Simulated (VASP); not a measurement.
Computed with PBEsol GGA, VASP's PBE PAW potentials (set 64) (plane waves; VASP).

VASP ran on this input.

POSCAR:
```
Co
1.0
 -2.2066716806   2.2066716806   1.1745336654
  2.2066716806  -2.2066716806   1.1745336654
  2.2066716806   2.2066716806  -1.1745336654
Co
2
Direct
  0.7500000000   0.2500000000   0.5000000000
  0.0000000000   0.0000000000   0.0000000000
```

**INCAR**
```
# general
SYSTEM =Co
PREC   =Accurate
ENCUT  =400
LREAL  =F
LASPH  =T   # aspherical one-centre terms
ICHARG =11

# electronic loop
EDIFF  =1E-7
NELM   =100   # most electronic steps
ALGO   =Normal   # blocked Davidson
LMAXMIX=4

# smearing
ISMEAR =0
SIGMA  =0.05

# functional
GGA    =PS   # PBEsol

# spin
ISPIN  =2   # spin-polarised
MAGMOM =2*1.7

# output
LWAVE  =F
LCHARG =F
LORBIT =11
```

File KPOINTS:
```
k-points along high-symmetry lines
11
Line-mode
Reciprocal
  0.000000   0.000000   0.000000 ! GAMMA
  0.000000   0.000000   0.500000 ! X

  0.000000   0.000000   0.500000 ! X
 -0.500000   0.500000   0.500000 ! M

 -0.500000   0.500000   0.500000 ! M
  0.000000   0.000000   0.000000 ! GAMMA

  0.000000   0.000000   0.000000 ! GAMMA
  0.324423   0.324423  -0.324423 ! Z

 -0.324423   0.675577   0.324423 ! Z_0
 -0.500000   0.500000   0.500000 ! M

  0.000000   0.000000   0.500000 ! X
  0.250000   0.250000   0.250000 ! P

  0.250000   0.250000   0.250000 ! P
  0.000000   0.500000   0.000000 ! N

  0.000000   0.500000   0.000000 ! N
  0.000000   0.000000   0.000000 ! GAMMA
```

POTCAR, in this order: Co (PBE.64 set). Program: vasp_std. Read from the step before: CHGCAR.

Output of the run:

OSZICAR:
```
       N       E                     dE             d eps       ncg     rms          rms(c)
DAV:   1     0.700580093712E+02    0.70058E+02   -0.67973E+03  5448   0.128E+03
DAV:   2    -0.131396987423E+02   -0.83198E+02   -0.77055E+02  5322   0.233E+02
DAV:   3    -0.151765101439E+02   -0.20368E+01   -0.19979E+01  5952   0.508E+01
DAV:   4    -0.152176506961E+02   -0.41141E-01   -0.41125E-01  7988   0.535E+00
DAV:   5    -0.152178974779E+02   -0.24678E-03   -0.24676E-03  6143   0.419E-01
DAV:   6    -0.152179017904E+02   -0.43126E-05   -0.43130E-05  7992   0.436E-02
DAV:   7    -0.152179018261E+02   -0.35709E-07   -0.35351E-07  5363   0.384E-03
   1 F= -.15217902E+02 E0= -.15216309E+02  d E =-.318628E-02  mag=     3.4708
```

**OUTCAR**
```



 magnetization (x)

# of ion       s       p       d       tot
------------------------------------------
    1       -0.008  -0.009   1.970   1.952
    2       -0.008  -0.009   1.970   1.952
--------------------------------------------------
tot         -0.017  -0.018   3.939   3.904
```
(Selected blocks of OUTCAR.)

OUTCAR:
```
 val. band max:        9.6887865880   @ k =   0.0000   0.2000   0.0000

 cond. band min:       9.6917132338   @ k =   0.0000   0.0500   0.0000



 spin component 1

 k-point     1 :       0.0000    0.0000    0.0000
  band No.  band energies     occupation
      1       0.7135      1.00000
      2       4.2550      1.00000
      3       5.3658      1.00000
      4       5.6207      1.00000
      5       6.0201      1.00000
      6       7.9712      1.00000
      7       7.9712      1.00000
      8       8.0039      1.00000
      9       8.0039      1.00000
     10       8.7344      1.00000
     11       9.6037      0.99254
     12      15.5029      0.00000
     13      15.5029      0.00000
     14      21.7644      0.00000
     15      23.2297      0.00000

 k-point     2 :       0.0000    0.0000    0.0500
  band No.  band energies     occupation
      1       0.7554      1.00000
      2       4.2743      1.00000
      3       5.3773      1.00000
      4       5.6124      1.00000
      5       6.0116      1.00000
      6       7.9677      1.00000
      7       7.9778      1.00000
      8       8.0107      1.00000
      9       8.0109      1.00000
     10       8.7195      1.00000
     11       9.5492      0.99997
     12      15.2178      0.00000
     13      15.6003      0.00000
     14      21.9233      0.00000
     15      23.4277      0.00000

 k-point     3 :       0.0000    0.0000    0.1000
  band No.  band energies     occupation
      1       0.8806      1.00000
      2       4.3304      1.00000
      3       5.4121      1.00000
      4       5.5889      1.00000
      5       5.9878      1.00000
      6       7.9551      1.00000
      7       7.9963      1.00000
      8       8.0297      1.00000
      9       8.0305      1.00000
     10       8.6762      1.00000
     11       9.3989      1.00000
     12      14.4935      0.00000
     13      15.8809      0.00000
     14      22.1944      0.00000
...
```

The density is held fixed in this step, so its total energy and stress have no physical meaning. The occupations and site moments are summed over the k-points of the path alone, not over a mesh of the whole zone, so the site moments aren't those of the crystal. This is a metal: the small difference between the printed band edges is no gap.

The structure was generated: Co was put into the beta-Sn type (I4_1/amd), which need not be its known phase. It was relaxed first.
